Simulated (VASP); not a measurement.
# PbS in VASP: how settings move the PBE single point, part 2 of 2

VASP 6.6.1, plane waves, PAW; reference level PBE. Earlier steps stand in the parts before.

## Step 6: Altered input 4

Input file INCAR:

```
ENCUT = 520.000000
SIGMA = 0.020000
EDIFF = 1.00e-07
GGA = PE
PREC = Accurate
IBRION = -1
ISIF = 2
ISMEAR = -1
NBANDS = 17
NSW = 0
LASPH = .TRUE.
LCHARG = .FALSE.
LWAVE = .FALSE.
LREAL = .FALSE.
NELM = 51
IMIX = 1
AMIX = 1.5
BMIX = 0.0001
```

Input file KPOINTS:

```
KPOINTS created by Atomic Simulation Environment
0
Gamma
8 8 8
0 0 0
```

Input file POSCAR:

```
Pb S
 1.0000000000000000
     0.0000000000000000    3.0768496564999999    2.9648249019000001
     3.0768496564999999    0.0000000000000000    2.9648249019000001
     3.0768496564999999    3.0768496564999999    0.0000000000000000
 Pb  S
   1   1
Cartesian
  0.0000000000000000  0.0000000000000000  0.0000000000000000
  3.0768496564999999  3.0768496564999999  2.9648249019000001
```

Started as:

```
$ mpirun -np 1 vasp_std
```

Printed to the terminal (iteration lines stand in OSZICAR):

```text
POSCAR found type information on POSCAR PbS
 POSCAR found :  2 types and       2 ions
 LDA part: xc-table for (Slater+PW92), standard interpolation
 POSCAR, INCAR and KPOINTS ok, starting setup
 FFT: planning ... GRIDC
 FFT: planning ... GRID_SOFT
 FFT: planning ... GRID
 WAVECAR not read
 entering main loop
 -----------------------------------------------------------------------------
|                                                                             |
|           W    W    AA    RRRRR   N    N  II  N    N   GGGG   !!!           |
|           W    W   A  A   R    R  NN   N  II  NN   N  G    G  !!!           |
|           W    W  A    A  R    R  N N  N  II  N N  N  G       !!!           |
|           W WW W  AAAAAA  RRRRR   N  N N  II  N  N N  G  GGG   !            |
|           WW  WW  A    A  R   R   N   NN  II  N   NN  G    G                |
|           W    W  A    A  R    R  N    N  II  N    N   GGGG   !!!           |
|                                                                             |
|     The electronic self-consistency was not achieved in the given           |
|     number of steps (NELM). The forces and other quantities evaluated       |
|     might not be reliable so examine the results carefully. If you find     |
|     spurious results, we suggest increasing NELM, if you were close to      |
|     convergence or switching to a different ALGO or adjusting the           |
|     density mixing parameters otherwise.                                    |
|                                                                             |
 -----------------------------------------------------------------------------
```

OSZICAR:

```text
N       E                     dE             d eps       ncg     rms          rms(c)
DAV:   1     0.158593720044E+03    0.15859E+03   -0.95581E+03  2014   0.120E+03
DAV:   2     0.310507803978E+01   -0.15549E+03   -0.14980E+03  2160   0.312E+02
DAV:   3    -0.898263292217E+01   -0.12088E+02   -0.12005E+02  2564   0.917E+01
DAV:   4    -0.928759303869E+01   -0.30496E+00   -0.30471E+00  2610   0.162E+01
DAV:   5    -0.929889138302E+01   -0.11298E-01   -0.11297E-01  2910   0.304E+00    0.422E+00
DAV:   6    -0.152151508451E+02   -0.59163E+01   -0.45416E+01  3048   0.406E+01    0.137E+01
DAV:   7    -0.808382705415E+02   -0.65623E+02   -0.55789E+02  3872   0.131E+02    0.585E+01
DAV:   8    -0.342540008498E+03   -0.26170E+03   -0.24439E+03  2318   0.443E+02    0.957E+01
DAV:   9    -0.139658683150E+04   -0.10540E+04   -0.13789E+04  3825   0.621E+02    0.172E+03
DAV:  10    -0.499818810053E+04   -0.36016E+04   -0.54378E+04  3541   0.808E+02    0.253E+03
[... 31 lines left out ...]
DAV:  42    -0.117611637677E+05    0.13657E+04   -0.84351E+04  3860   0.806E+02    0.175E+03
DAV:  43    -0.131062761054E+05   -0.13451E+04   -0.11603E+05  3204   0.173E+03    0.175E+03
DAV:  44    -0.117545139488E+05    0.13518E+04   -0.84422E+04  3883   0.799E+02    0.176E+03
DAV:  45    -0.130313245623E+05   -0.12768E+04   -0.11519E+05  3172   0.170E+03    0.174E+03
DAV:  46    -0.117070428437E+05    0.13243E+04   -0.84896E+04  3892   0.745E+02    0.174E+03
DAV:  47    -0.131152298602E+05   -0.14082E+04   -0.11649E+05  3212   0.171E+03    0.174E+03
DAV:  48    -0.117337064704E+05    0.13815E+04   -0.84114E+04  3900   0.698E+02    0.175E+03
DAV:  49    -0.131380757213E+05   -0.14044E+04   -0.11648E+05  3244   0.172E+03    0.175E+03
DAV:  50    -0.117693241170E+05    0.13688E+04   -0.85547E+04  3916   0.632E+02    0.174E+03
DAV:  51    -0.130348732889E+05   -0.12655E+04   -0.11488E+05  3188   0.173E+03
   1 F= -.13034873E+05 E0= -.13034873E+05  d E =-.723309E-03
```

Parts of OUTCAR:

```text
k-points           NKPTS =     59   k-points in BZ     NKDIM =     59   number of bands    NBANDS=     17

   NELECT =      20.0000    total number of electrons

   dimension x,y,z NGX =    32 NGY =   32 NGZ =   32
   dimension x,y,z NGXF=    64 NGYF=   64 NGZF=   64

  energy-cutoff  :      520.00
  volume of cell :       56.14
      direct lattice vectors                 reciprocal lattice vectors
     0.000000000  3.076849656  2.964824902    -0.162503878  0.162503878  0.168644023
     3.076849656  0.000000000  2.964824902     0.162503878 -0.162503878  0.168644023
     3.076849656  3.076849656  0.000000000     0.162503878  0.162503878 -0.168644023

 k-points in reciprocal lattice and weights: KPOINTS created by Atomic Simulation Env
   0.00000000  0.00000000  0.00000000       0.002
   0.12500000  0.00000000  0.00000000       0.016
   0.25000000  0.00000000  0.00000000       0.016
   0.37500000 -0.00000000  0.00000000       0.016
   0.50000000  0.00000000  0.00000000       0.008
   0.12500000  0.12500000  0.00000000       0.004
   0.25000000  0.12500000  0.00000000       0.016
   0.37500000  0.12500000  0.00000000       0.016
[... 51 more k-points ...]

 E-fermi :  34.8450

 k-point     1 :       0.0000    0.0000    0.0000
  band No.  band energies     occupation
      1     -49.7839      2.00000
      2     -42.0126      2.00000
      3     -34.5116      2.00000
      4     -26.8946      2.00000
      5     -18.8360      2.00000
      6     -16.9506      2.00000
      7      -9.7616      2.00000
      8      -6.4225      2.00000
      9       1.8422      2.00000
     10       7.2113      2.00000
     11      11.3151      2.00000
     12      19.2025      2.00000
     13      29.1806      2.00000
     14      31.5400      2.00000
     15      39.3805      0.00000
     16      51.0959      0.00000
     17      62.1541      0.00000

 k-point     2 :       0.1250    0.0000    0.0000
  band No.  band energies     occupation
      1     -39.1167      2.00000
      2     -36.6292      2.00000
      3     -25.1687      2.00000
      4     -22.4904      2.00000
      5     -12.4896      2.00000
      6       4.3197      2.00000
      7      10.0078      2.00000
      8      16.4005      2.00000
      9      27.4707      2.00000
     10      34.6883      1.99921
     11      54.6662      0.00000
     12      70.6804      0.00000
     13      89.6576      0.00000
     14      95.4238      0.00000
     15     104.3574      0.00000
     16     114.2463      0.00000
     17     138.2446      0.00000

[... the tables of k-points 3 to 59 left out ...]

  Total     -434.1132998   -434.1132998   -410.2923881      0.0000000      0.0000000      0.0000000
  in kB   -12390.0219749 -12390.0219749 -11710.1496462      0.0000000      0.0000000      0.0000000
  external PRESSURE =  -12163.3978653 kB  Pullay stress =       0.0000000 kB

 POSITION                                       TOTAL-FORCE (eV/Angst)
 -----------------------------------------------------------------------------------
      0.00000      0.00000      0.00000         0.000000      0.000000     -0.000000
      3.07685      3.07685      2.96482         0.000000      0.000000      0.000000
 -----------------------------------------------------------------------------------
    total drift:                                0.000000     -0.000000     -0.000000

  FREE ENERGIE OF THE ION-ELECTRON SYSTEM (eV)
  ---------------------------------------------------
  free  energy   TOTEN  =    -13034.8732889105 eV

  energy  without entropy=   -13034.8725656013  energy(sigma->0) =   -13034.87292726
```

Wall time 3.1 min (1 MPI rank of Intel Xeon Platinum 8488C, shared host); peak memory 0.2 GiB.

Changed: IMIX = 1, AMIX = 1.5, BMIX = 0.0001. The run ends without meeting its criterion.

Linear mixing with AMIX above one overshoots in every step, and BMIX near zero removes the damping of long waves.

Remedy: return to the default Pulay mixing.

## Step 7: Side by side

This closing draws on all 2 parts.

| run | changed | ending | energy change (meV/atom) | pressure (GPa) | gap on the mesh (eV; negative: overlap) | electronic steps | time | usable |
| --- | --- | --- | --- | --- | --- | --- | --- | --- |
| ref. | – | converged | 0 | -1.6 | 0.57 | 13 | 32 s | yes |
| 1 | ISPIN = 2, MAGMOM = 3 3, PREC = Single | converged | -0.1 | -1.6 | – | 16 | 68 s | yes |
| 2 | METAGGA = TPSS, NBANDS = 12, NELM = 91 | converged | – | -2.1 | 0.60 | 16 | 99 s | yes |
| 3 | LREAL = Auto, ISMEAR = 1, SIGMA = 0.005 | converged | -0.5 | -1.6 | 0.57 | 13 | 63 s | yes |
| 4 | IMIX = 1, AMIX = 1.5, BMIX = 0.0001 | not converged | – | – | – | 51 | 3.1 min | no |

What this shows: Of 4 altered inputs, 1 gave no result, 3 gave usable results. Among the usable ones with comparable energies, «LREAL = Auto, ISMEAR = 1, SIGMA = 0.005» moves the energy most, by -0.5 meV/atom.

Spin-orbit coupling is left out, though the cell holds Pb; it can move the gap.
